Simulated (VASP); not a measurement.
# LuSe (Immm) in VASP: further runs

The runs below take LuSe through single point, with PBEsol.

All numbers are computed with VASP 6.6.1; they aren't measurements. Logs are shortened: lines on timing, memory, paths and dates and some standing lists are left out, and cuts for length are marked.

## Step 1: The cell of the first run

It takes space group Immm (No. 71, orthorhombic). Conventional cell: a = 3.808 Å, b = 4.357 Å, c = 5.552 Å, α = 90.00°, β = 90.00°, γ = 90.00°. Within 4.1 Å of Lu (site symmetry mmm) lie 6 Se at 2.78 to 2.89 Å and 10 Lu at 3.81 to 4.01 Å. Within 4.1 Å of Se (site symmetry mmm) lie 6 Lu at 2.78 to 2.89 Å and 10 Se at 3.81 to 4.01 Å.

## Step 2: Single point, PBEsol

File INCAR:

```
PREC = Accurate
ENCUT = 520
EDIFF = 1E-7
ISMEAR = 0
SIGMA = 0.15
LREAL = False
LASPH = True
NELM = 100
ALGO = Normal
ISIF = 2
LWAVE = False
LCHARG = False
GGA = PS
NBANDS = 22
```

File KPOINTS:

```
Automatic mesh
0
Gamma
  14 14 14
```

File POSCAR:

```
LuSe
1.0
   -0.1943043578      2.8868076011      2.7757765395
    2.8868076011     -0.1943043578      2.7757765395
    2.6925032433      2.6925032433      0.0000000000
Lu Se
1 1
Direct
    0.5000000000      0.5000000000      0.5000000000
    0.0000000000      0.0000000000      0.0000000000
```

Potentials or basis: VASP PAW PBE potentials, release 64 (Lu, Se).

Command:

```bash
$ cat potpaw_PBE.64/Lu/POTCAR potpaw_PBE.64/Se/POTCAR > POTCAR
$ mpirun -np 1 vasp_std > vasp.out
```

OUTCAR:

```text
PREC = Accurate
   ENCUT = 520
   EDIFF = 1E-7
   ISMEAR = 0
   LREAL = False
   LASPH = True
   NELM = 100
   ISIF = 2
   GGA = PS

 ion  position               nearest neighbor table
   1  0.500  0.500  0.500-   2 2.78   2 2.78   2 2.89   2 2.89   2 2.89   2 2.89
   2  0.000  0.000  0.000-   1 2.78   1 2.78   1 2.89   1 2.89   1 2.89   1 2.89

  LATTYP: Found a body centered orthorhombic cell.
 ALAT       =     3.8077746034
 B/A-ratio  =     1.1443298969
 C/A-ratio  =     1.4579521262

  Lattice vectors:

 A1 = (   0.1943043578,  -2.8868076011,  -2.7757765395)
 A2 = (  -0.1943043578,   2.8868076011,  -2.7757765395)
 A3 = (   2.8868076011,  -0.1943043578,   2.7757765395)

Analysis of symmetry for initial positions (statically):
=====================================================================
 Subroutine PRICEL returns:
 Original cell was already a primitive cell.

 Routine SETGRP: Setting up the symmetry group for a
 body centered orthorhombic supercell.

 Subroutine GETGRP returns: Found  8 space group operations
 (whereof  8 operations were pure point group operations)
 out of a pool of  8 trial point group operations.

The static configuration has the point symmetry D_2h.

Analysis of symmetry for dynamics (positions and initial velocities):
=====================================================================
 Subroutine PRICEL returns:
 Original cell was already a primitive cell.

 Routine SETGRP: Setting up the symmetry group for a
 body centered orthorhombic supercell.

 Subroutine GETGRP returns: Found  8 space group operations
 (whereof  8 operations were pure point group operations)
 out of a pool of  8 trial point group operations.

The dynamic configuration has the point symmetry D_2h.

 Subroutine INISYM returns: Found  8 space group operations
 (whereof  8 operations are pure point group operations),
 and found     1 'primitive' translations

----------------------------------------------------------------------------------------

                                     Primitive cell

  volume of cell :      46.0552

  direct lattice vectors                    reciprocal lattice vectors
    -0.194304358  2.886807601  2.775776539    -0.162279075  0.162279075  0.180129774
     2.886807601 -0.194304358  2.775776539     0.162279075 -0.162279075  0.180129774
     2.692503243  2.692503243  0.000000000     0.185700798  0.185700798 -0.180129774

  length of vectors
     4.009532106  4.009532106  3.807774603     0.291746006  0.291746006  0.318459272

  position of ions in fractional coordinates (direct lattice)
     0.500000000  0.500000000  0.500000000
     0.000000000  0.000000000  0.000000000

  ion indices of the primitive-cell ions
   primitive index   ion index
                 1           1
                 2           2

----------------------------------------------------------------------------------------

 KPOINTS: Automatic mesh

Automatic generation of k-mesh.
 Grid dimensions read from file:
 generate k-points for:   14   14   14

 Generating k-lattice:

  Cartesian coordinates                     Fractional coordinates (reciprocal lattice)
    -0.011591363  0.011591363  0.012866412     0.071428571 -0.000000000  0.000000000
     0.011591363 -0.011591363  0.012866412    -0.000000000  0.071428571  0.000000000
     0.013264343  0.013264343 -0.012866412     0.000000000  0.000000000  0.071428571

  Length of vectors
     0.020839000  0.020839000  0.022747091

  Shift w.r.t. Gamma in fractional coordinates (k-lattice)
     0.000000000  0.000000000  0.000000000

 Subroutine IBZKPT returns following result:
 ===========================================

 Found    428 irreducible k-points:

 Following reciprocal coordinates:
            Coordinates               Weight
  0.000000  0.000000  0.000000      1.000000
  0.071429  0.000000  0.000000      4.000000
  0.142857  0.000000  0.000000      4.000000
  0.214286  0.000000  0.000000      4.000000
  0.285714  0.000000  0.000000      4.000000
  0.357143  0.000000  0.000000      4.000000
[... 16 lines left out ...]
  0.214286  0.142857  0.000000      4.000000
  0.285714  0.142857  0.000000      4.000000
 [... further k-points ...]
   k-points           NKPTS =    428   k-points in BZ     NKDIM =    428   number of bands    NBANDS=     22
   number of dos      NEDOS =    301   number of ions     NIONS =      2
   total plane-waves  NPLWV =  25200
   dimension x,y,z NGX =    30 NGY =   30 NGZ =   28
   dimension x,y,z NGXF=    60 NGYF=   60 NGZF=   56
   ions per type =               1   1
   NGX,Y,Z   is equivalent  to a cutoff of  12.44, 12.44, 12.22 a.u.
   NGXF,Y,Z  is equivalent  to a cutoff of  24.88, 24.88, 24.45 a.u.
 SYSTEM =  unknown system
   PREC   = accura    normal or accurate (medium, high low for compatibility)
   ISTART =      0    job   : 0-new  1-cont  2-samecut
   ICHARG =      2    charge: 1-file 2-atom 10-const
   ISPIN  =      1    spin polarized calculation?
   LNONCOLLINEAR =      F non collinear calculations
   LSORBIT =      F    spin-orbit coupling
   LASPH  =      T    aspherical Exc in radial PAW
   ENCUT  =  520.0 eV  38.22 Ry    6.18 a.u.   7.46  7.46  7.08*2*pi/ulx,y,z
   NELM   =    100;   NELMIN=  2; NELMDL= -5     # of ELM steps
   EDIFF  = 0.1E-06   stopping-criterion for ELM
   LREAL  =      F    real-space projection
   EDIFFG = 0.1E-05   stopping-criterion for IOM
   NSW    =      0    number of steps for IOM
   IBRION =     -1    ionic relax: 0-MD 1-quasi-New 2-CG
   NFREE  =      0    steps in history (QN), initial steepest desc. (CG)
   ISIF   =      2    stress and relaxation
   ISYM   =      2    0-nonsym 1-usesym 2-fastsym
   POTIM  = 0.5000    time-step for ionic-motion
   TEBEG  =    0.0;   TEEND  =   0.0 temperature during run
   PSTRESS=    0.0 pullay stress
   NELECT =      31.0000    total number of electrons
   NUPDOWN=      -1.0000    fix difference up-down
   EMIN   =  10.00;   EMAX   =-10.00  energy-range for DOS
   EFERMI =   0.00;   METHOD = LEGACY
   ISMEAR =     0;   SIGMA  =   0.15  broadening in eV -4-tet -1-fermi 0-gaus
   EFERMI_NEDOS =   21; number of points for ismear=-14 and -15
   IALGO  =     38    algorithm
   IMIX   =      4    mixing-type and parameters
     AMIX     =   0.40;   BMIX     =  1.00
     AMIX_MAG =   1.60;   BMIX_MAG =  1.00
  volume/ion in A,a.u.               =      23.03       155.40
  Fermi-wavevector in a.u.,A,eV,Ry     =   1.434727  2.711241 28.006805  2.058442
  Thomas-Fermi vector in A             =   2.554104
   LORBIT       =      0    0 simple, 1 ext, 2 COOP (PROOUT), +10 PAW based schemes
   GGA     = PS    functional components
   LHFCALC =     F    Hartree Fock is set to
   AEXX    =    0.0000 exact exchange contribution
   IVDW    =     0    specifies the selected vdW correction
   LEPSILON=     F    determine dielectric tensor
   LRPA    =     F    only Hartree local field effects (RPA)
 non-spin polarized calculation
 Gauss-broadening in eV      SIGMA  =   0.15
  energy-cutoff  :      520.00
  volume of cell :       46.06
 maximum number of plane-waves:      1258
 NGX is ok and might be reduce to    30
   NGX = 15   NGY = 15   NGZ = 15

 number of electron      31.0000003 magnetization

 Free energy of the ion-electron system (eV)
  ---------------------------------------------------
  ext. energy  EPLUGINS =         0.00000000
  ---------------------------------------------------
  free energy    TOTEN  =       -11.93801828 eV

  energy without entropy =      -11.92725403  energy(sigma->0) =      -11.93263616

 E-fermi :   5.2499     XC(G=0): -10.9463

 val. band max:        5.2468771822   @ k =  -0.1429   0.2857   0.1429
 cond. band min:       5.2527636052   @ k =  -0.0714   0.0000   0.1429
 fundamental gap:      0.0058864230
 Fermi energy:         5.2499183712

 k-point     1 :       0.0000    0.0000    0.0000
  band No.  band energies     occupation
      1     -52.1762      2.00000
      2     -22.8688      2.00000
      3     -22.8273      2.00000
      4     -22.7772      2.00000
      5     -10.2609      2.00000
      6      -1.0071      2.00000
[... 14 lines left out ...]
     21       6.2361      0.00000
     22      11.8809      0.00000

 k-point     2 :       0.0714    0.0000    0.0000
  band No.  band energies     occupation
      1     -52.1761      2.00000
      2     -22.8727      2.00000
      3     -22.8301      2.00000
      4     -22.7780      2.00000
      5     -10.2168      2.00000
      6      -1.0121      2.00000
[... 14 lines left out ...]
     21       6.4999      0.00000
     22      12.0462      0.00000

 k-point     3 :       0.1429    0.0000    0.0000
  band No.  band energies     occupation
      1     -52.1757      2.00000
      2     -22.8863      2.00000
      3     -22.8353      2.00000
      4     -22.7802      2.00000
      5     -10.0901      2.00000
      6      -1.0367      2.00000
[... 14 lines left out ...]
     21       7.2236      0.00000
     22      12.4378      0.00000

 k-point     4 :       0.2143    0.0000    0.0000
  band No.  band energies     occupation
      1     -52.1751      2.00000
      2     -22.9102      2.00000
      3     -22.8385      2.00000
      4     -22.7833      2.00000
      5      -9.8981      2.00000
      6      -1.1054      2.00000
[... 14 lines left out ...]
     21       8.2113      0.00000
     22      12.3306      0.00000

 k-point     5 :       0.2857    0.0000    0.0000
  band No.  band energies     occupation
      1     -52.1745      2.00000
      2     -22.9388      2.00000
      3     -22.8395      2.00000
      4     -22.7868      2.00000
      5      -9.6702      2.00000
      6      -1.3303      2.00000
[... 417 lines left out ...]
 k-point    22 :       0.1429    0.1429    0.0000
  band No.  band energies     occupation
      1     -52.1753      2.00000
      2     -22.8803      2.00000
      3     -22.8542      2.00000
      4     -22.7850      2.00000
      5     -10.0011      2.00000
      6      -1.0293      2.00000
[... 14 lines left out ...]
     21       8.9413      0.00000
     22      12.9528      0.00000

 k-point    23 :       0.2143    0.1429    0.0000
  band No.  band energies     occupation
      1     -52.1747      2.00000
      2     -22.8958      2.00000
      3     -22.8600      2.00000
      4     -22.7889      2.00000
      5      -9.8599      2.00000
      6      -1.0683      2.00000
[... 14 lines left out ...]
     21       9.9513      0.00000
     22      13.1994      0.00000

 k-point    24 :       0.2857    0.1429    0.0000
  band No.  band energies     occupation
      1     -52.1741      2.00000
      2     -22.9228      2.00000
      3     -22.8589      2.00000
      4     -22.7928      2.00000
      5      -9.6804      2.00000
      6      -1.1904      2.00000
[... 14 lines left out ...]
     21      10.6202      0.00000
     22      12.6865      0.00000

 [... further k-points ...]

------------------------ aborting loop because EDIFF is reached ----------------------------------------

  FORCE on cell =-STRESS in cart. coord.  units (eV):
  Direction    XX          YY          ZZ          XY          YZ          ZX
  --------------------------------------------------------------------------------------
  -------------------------------------------------------------------------------------
  Total       -1.8932720     -1.8932720     -0.3488701      0.4906541      0.0000000      0.0000000
  in kB      -65.8635870    -65.8635870    -12.1365729     17.0689882      0.0000000      0.0000000
  external PRESSURE =     -47.9545823 kB  Pullay stress =       0.0000000 kB

 VOLUME and BASIS-vectors are now :
 -----------------------------------------------------------------------------
  energy-cutoff  :      520.00
  volume of cell :       46.06
      direct lattice vectors                 reciprocal lattice vectors
    -0.194304358  2.886807601  2.775776539    -0.162279075  0.162279075  0.180129774
     2.886807601 -0.194304358  2.775776539     0.162279075 -0.162279075  0.180129774
     2.692503243  2.692503243  0.000000000     0.185700798  0.185700798 -0.180129774

 POSITION                                       TOTAL-FORCE (eV/Angst)
 -----------------------------------------------------------------------------------
      2.69250      2.69250      2.77578        -0.000000     -0.000000      0.000000
      0.00000      0.00000      0.00000         0.000000      0.000000      0.000000
 -----------------------------------------------------------------------------------
    total drift:                                0.000000     -0.000000      0.000000

  FREE ENERGIE OF THE ION-ELECTRON SYSTEM (eV)
  ---------------------------------------------------
  free  energy   TOTEN  =       -11.9380182816 eV

  energy  without entropy=      -11.9272540338  energy(sigma->0) =      -11.93263616
```

Run time: 13 min. Hardware: 1 thread of Intel Xeon 8259CL, shared host; peak memory 0.55 GiB.

What came out:

```
Free energy            : -11.9380 eV
Pressure               : -4.8 GPa
Band gap on the k mesh : zero (an odd number of electrons rules out a gap without spin polarisation)
```

Levels at points of the mesh, in eV from the Fermi level:
| k point | band 12 | band 13 | band 14 | band 15 | band 16 | band 17 | band 18 | band 19 |
| --- | --- | --- | --- | --- | --- | --- | --- | --- |
| (0.00, 0.00, 0.00) | -6.10 | -3.21 | -2.91 | -2.52 | -0.79 | -0.76 | 0.51 | 0.69 |
| (0.50, 0.00, 0.00) | -6.11 | -6.10 | -4.89 | -4.27 | 1.41 | 1.81 | 2.76 | 2.99 |
| (0.50, 0.50, 0.00) | -6.11 | -5.76 | -4.58 | -3.48 | -2.19 | 0.92 | 2.17 | 3.56 |
| (0.00, 0.00, 0.50) | -6.11 | -6.10 | -5.33 | -4.95 | 1.28 | 2.23 | 2.50 | 3.64 |
| (0.50, 0.00, 0.50) | -6.11 | -5.92 | -3.90 | -3.89 | -2.10 | 0.66 | 1.82 | 3.53 |

Caveat: the stress differs along the axes, from -7 to -1 GPa; the PAW data sets were made with another functional, which shifts forces and pressure a little; spin-orbit coupling is left out, which moves the levels of the heavy elements.

## Step 3: Single point, PBEsol

This run uses another cell than the first one, of 23.09 Å³/atom.

File INCAR:

```
PREC     = Accurate       # precision mode
ENCUT    = 520            # plane-wave cutoff, eV
EDIFF    = 1E-7           # SCF threshold, eV
ISMEAR   = 0              # smearing method
SIGMA    = 0.15           # smearing width, eV
LREAL    = False          # projectors in reciprocal space
LASPH    = True           # aspherical terms in the spheres
NELM     = 60             # most SCF steps
ALGO     = Normal         # electronic algorithm
ISIF     = 2              # what is computed and relaxed
LWAVE    = False          # write WAVECAR
LCHARG   = True           # write CHGCAR
GGA      = PS             # functional
LELF     = True           # ELF
LVHAR    = True         
NBANDS   = 22             # bands
```

File KPOINTS:

```
regular mesh
0
Gamma
  14 14 14
```

File POSCAR:

```
LuSe
1.0
   -0.1294899756      2.8868076011      2.7757765395
    2.8868076011     -0.1294899756      2.7757765395
    2.7573176255      2.7573176255      0.0000000000
Lu Se
1 1
Direct
    0.5000000000      0.5000000000      0.5000000000
    0.0000000000      0.0000000000      0.0000000000
```

Potentials or basis: VASP PAW PBE potentials, release 64 (Lu, Se).

Command:

```bash
$ cat potpaw_PBE.64/Lu/POTCAR potpaw_PBE.64/Se/POTCAR > POTCAR
$ mpirun -np 1 vasp_std > vasp.out
```

It took 13 min on 1 thread of Intel Xeon 8259CL, shared host; peak memory 0.56 GiB.

The run converged. Its results:

| Item | Value |
| --- | --- |
| Free energy | -11.9487 eV |
| Pressure | -5.1 GPa |
| Band gap on the k mesh | zero (an odd number of electrons rules out a gap without spin polarisation) |

Stress tensor (GPa, compression positive):
```
-7.02  0.75  0.00
 0.75 -7.02  0.00
 0.00  0.00 -1.17
```

Levels at points of the mesh, in eV from the Fermi level:
```tsv
k point	band 13	band 14	band 15	band 16	band 17	band 18	band 19	band 20
(0.00, 0.00, 0.00)	-3.17	-2.93	-2.72	-0.64	-0.58	0.22	0.42	0.68
(0.50, 0.00, 0.00)	-6.14	-4.94	-4.56	1.66	1.71	2.66	2.84	5.44
(0.50, 0.50, 0.00)	-5.79	-4.47	-3.75	-2.19	0.82	2.04	3.50	3.54
(0.00, 0.00, 0.50)	-6.14	-5.25	-4.98	1.31	2.31	2.51	3.20	4.57
(0.50, 0.00, 0.50)	-5.97	-3.96	-3.93	-2.15	0.73	1.83	3.57	3.62
```

Caveat: the stress differs along the axes, from -7 to -1 GPa; the PAW data sets were made with another functional, which shifts forces and pressure a little; spin-orbit coupling is left out, which moves the levels of the heavy elements.

The gap in the log of VASP goes by the Fermi energy; the results here count the filled bands.